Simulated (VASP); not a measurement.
# BeSeO4 (P1) in VASP: single point with PBEsol

Aim: the single point of BeSeO4 with PBEsol.

Everything below comes from runs of VASP 6.6.1. Logs are shortened: lines on timing, memory, paths and dates and some standing lists are left out, and cuts for length are marked.

**1. Starting point**

The typed cell holds 6 atoms: a = 4.572 Å, b = 4.570 Å, c = 4.774 Å, α = 61.34°, β = 61.29°, γ = 89.91°.

The cell was built by a generator and needn't be a form met in nature.

**2. Single point, PBEsol**

INCAR

```
PREC = Accurate
ENCUT = 520
EDIFF = 1E-7
ISMEAR = -1
SIGMA = 0.1
LREAL = False
LASPH = True
NELM = 100
ALGO = Normal
ISIF = 2
LWAVE = False
LCHARG = False
GGA = PS
NBANDS = 25
```

KPOINTS

```
regular mesh
0
Gamma
  5 5 5
```

POSCAR

```
BeSeO4
1.0
    0.0035780300      4.5724791300     -0.0020344700
    4.5698080800      0.0035780300     -0.0008820400
    2.2873705500      2.2895916000     -3.5094507900
Se Be O
1 1 4
Direct
    0.9721010000      0.0064390000      0.0142320000
    0.7504070000      0.2672850000      0.5216360000
    0.3456810000      0.9912360000      0.7569190000
    0.0065770000      0.1124920000      0.2895270000
    0.8912030000      0.2416010000      0.7483490000
    0.7381860000      0.6340350000      0.2610160000
```

Potentials or basis: VASP PAW PBE potentials, release 64 (Se, Be, O).

On the command line:

```console
> cat potpaw_PBE.64/Se/POTCAR potpaw_PBE.64/Be/POTCAR potpaw_PBE.64/O/POTCAR > POTCAR
> mpirun -np 1 vasp_std > vasp.out
```

OUTCAR:

```text
PREC = Accurate
   ENCUT = 520
   EDIFF = 1E-7
   ISMEAR = -1
   LREAL = False
   LASPH = True
   NELM = 100
   ISIF = 2
   GGA = PS

 ion  position               nearest neighbor table
   1  0.972  0.006  0.014-   5 1.43   6 1.52   3 1.58   4 1.67
   2  0.750  0.267  0.522-   5 1.47   6 1.56   4 1.61   3 1.71
   3  0.346  0.991  0.757-   1 1.58   2 1.71
   4  0.007  0.112  0.290-   2 1.61   1 1.67
   5  0.891  0.242  0.748-   1 1.43   2 1.47
   6  0.738  0.634  0.261-   1 1.52   2 1.56

  LATTYP: Found a triclinic cell.
 ALAT       =     4.5724809825
 B/A-ratio  =     1.4126933686
 C/A-ratio  =     1.0431211035
 COS(alpha) =     0.0001337579
 COS(beta)  =     0.4794256618
 COS(gamma) =     0.7067601266

  Lattice vectors:

 A1 = (   0.0035780300,   4.5724791300,  -0.0020344700)
 A2 = (  -4.5662300500,   4.5689011000,  -0.0011524300)
 A3 = (   2.2860155600,   2.2864655600,   3.5065342800)

Analysis of symmetry for initial positions (statically):
=====================================================================
 Subroutine PRICEL returns:
 Original cell was already a primitive cell.

 Routine SETGRP: Setting up the symmetry group for a
 triclinic supercell.

 Subroutine GETGRP returns: Found  1 space group operations
 (whereof  1 operations were pure point group operations)
 out of a pool of  2 trial point group operations.

The static configuration has the point symmetry C_1 .

Analysis of symmetry for dynamics (positions and initial velocities):
=====================================================================
 Subroutine PRICEL returns:
 Original cell was already a primitive cell.

 Routine SETGRP: Setting up the symmetry group for a
 triclinic supercell.

 Subroutine GETGRP returns: Found  1 space group operations
 (whereof  1 operations were pure point group operations)
 out of a pool of  2 trial point group operations.

The dynamic configuration has the point symmetry C_1 .

 Subroutine INISYM returns: Found  1 space group operations
 (whereof  1 operations are pure point group operations),
 and found     1 'primitive' translations

----------------------------------------------------------------------------------------

                                     Primitive cell

  volume of cell :      73.3007
[... 96 lines left out ...]
   NELM   =    100;   NELMIN=  2; NELMDL= -5     # of ELM steps
   EDIFF  = 0.1E-06   stopping-criterion for ELM
   LREAL  =      F    real-space projection
   EDIFFG = 0.1E-05   stopping-criterion for IOM
   NSW    =      0    number of steps for IOM
   IBRION =     -1    ionic relax: 0-MD 1-quasi-New 2-CG
   NFREE  =      0    steps in history (QN), initial steepest desc. (CG)
   ISIF   =      2    stress and relaxation
   ISYM   =      2    0-nonsym 1-usesym 2-fastsym
   POTIM  = 0.5000    time-step for ionic-motion
   TEBEG  =    0.0;   TEEND  =   0.0 temperature during run
   PSTRESS=    0.0 pullay stress
   NELECT =      32.0000    total number of electrons
   NUPDOWN=      -1.0000    fix difference up-down
   EMIN   =  10.00;   EMAX   =-10.00  energy-range for DOS
   EFERMI =   0.00;   METHOD = LEGACY
   ISMEAR =    -1;   SIGMA  =   0.10  broadening in eV -4-tet -1-fermi 0-gaus
   EFERMI_NEDOS =   21; number of points for ismear=-14 and -15
   IALGO  =     38    algorithm
   IMIX   =      4    mixing-type and parameters
     AMIX     =   0.40;   BMIX     =  1.00
     AMIX_MAG =   1.60;   BMIX_MAG =  1.00
  volume/ion in A,a.u.               =      12.22        82.44
  Fermi-wavevector in a.u.,A,eV,Ry     =   1.241906  2.346863 20.984691  1.542331
  Thomas-Fermi vector in A             =   2.376284
   LORBIT       =      0    0 simple, 1 ext, 2 COOP (PROOUT), +10 PAW based schemes
   GGA     = PS    functional components
   LHFCALC =     F    Hartree Fock is set to
   AEXX    =    0.0000 exact exchange contribution
   IVDW    =     0    specifies the selected vdW correction
   LEPSILON=     F    determine dielectric tensor
   LRPA    =     F    only Hartree local field effects (RPA)
 non-spin polarized calculation
  energy-cutoff  :      520.00
  volume of cell :       73.30
 maximum number of plane-waves:      1993
 NGX is ok and might be reduce to    36
   NGX = 17   NGY = 17   NGZ = 17

 number of electron      31.9999998 magnetization

 Free energy of the ion-electron system (eV)
  ---------------------------------------------------
  ext. energy  EPLUGINS =         0.00000000
  ---------------------------------------------------
  free energy    TOTEN  =       -34.03088343 eV

  energy without entropy =      -34.03088343  energy(sigma->0) =      -34.03088343

 E-fermi :   2.3984     XC(G=0):  -9.1894

 val. band max:        0.1095225037   @ k =   0.4000   0.0000   0.4000
 cond. band min:       5.1295304327   @ k =   0.0000   0.0000   0.0000
 fundamental gap:      5.0200079290
 Fermi energy:         2.3983884497

 k-point     1 :       0.0000    0.0000    0.0000
  band No.  band energies     occupation
      1     -23.3470      2.00000
      2     -19.3526      2.00000
      3     -17.7783      2.00000
      4     -17.0923      2.00000
      5     -10.3729      2.00000
      6      -7.1633      2.00000
[... 661 lines left out ...]
     24      13.5120      0.00000
     25      14.4120      0.00000

 [... further k-points ...]

------------------------ aborting loop because EDIFF is reached ----------------------------------------

  FORCE on cell =-STRESS in cart. coord.  units (eV):
  Direction    XX          YY          ZZ          XY          YZ          ZX
  --------------------------------------------------------------------------------------
  -------------------------------------------------------------------------------------
  Total       12.6374189     19.0395036     17.5533933     -4.2758749     -7.1368430      8.0911412
  in kB      276.2237263    416.1579708    383.6751579    -93.4603896   -155.9943038    176.8529781
  external PRESSURE =     358.6856183 kB  Pullay stress =       0.0000000 kB

 VOLUME and BASIS-vectors are now :
 -----------------------------------------------------------------------------
  energy-cutoff  :      520.00
  volume of cell :       73.30
      direct lattice vectors                 reciprocal lattice vectors
     0.003578030  4.572479130 -0.002034470    -0.000143756  0.218763314  0.142629105
     4.569808080  0.003578030 -0.000882040     0.218855174 -0.000107821  0.142573879
     2.287370550  2.289591600 -3.509450790    -0.000054922 -0.000126793 -0.285063388

 POSITION                                       TOTAL-FORCE (eV/Angst)
 -----------------------------------------------------------------------------------
      0.06546      4.47752     -0.05193         0.935023     12.332895     -7.319998
      2.41730      4.62651     -1.83242        -1.774761     -2.464134      0.786355
      6.26235      3.31720     -2.65795        -1.204665      4.051689      2.363378
      1.17635      0.69337     -1.01619         0.049235     -0.463286      0.600840
      2.81901      5.78929     -2.62832         7.080812     -9.871979      7.963295
      3.49710      3.97523     -0.91808        -5.085644     -3.585185     -4.393869
 -----------------------------------------------------------------------------------
    total drift:                                0.000026      0.000179      0.000235

  FREE ENERGIE OF THE ION-ELECTRON SYSTEM (eV)
  ---------------------------------------------------
  free  energy   TOTEN  =       -34.0308834267 eV

  energy  without entropy=      -34.0308834266  energy(sigma->0) =      -34.03088343
```

Wall time 53 s (1 thread of Intel Xeon 6975P-C (Granite Rapids), shared host); peak memory 0.26 GiB.

Results:

* Free energy: -34.0309 eV
* Pressure: 35.9 GPa
* Largest force: 14.526 eV/Å
* Band gap on the k mesh: 5.02 eV, indirect (least direct gap 5.28 eV)

Forces in eV/Å, atoms in the order of the input:
```
Se   0.935 12.333 -7.320
Be  -1.775 -2.464  0.786
O   -1.205  4.052  2.363
O    0.049 -0.463  0.601
O    7.081 -9.872  7.963
O   -5.086 -3.585 -4.394
```

Levels at points of the mesh, in eV from the valence-band top:
| k point | band 14 | band 15 | band 16 | band 17 | band 18 | band 19 |
| --- | --- | --- | --- | --- | --- | --- |
| (0.00, 0.00, 0.00) | -1.09 | -0.41 | -0.26 | 5.02 | 7.90 | 9.03 |

Caveat: the pressure on the cell as given is tens of GPa; the PAW data sets were made with another functional, which shifts forces and pressure a little; an odd mesh through Γ misses points on the zone boundary, where band edges often lie.
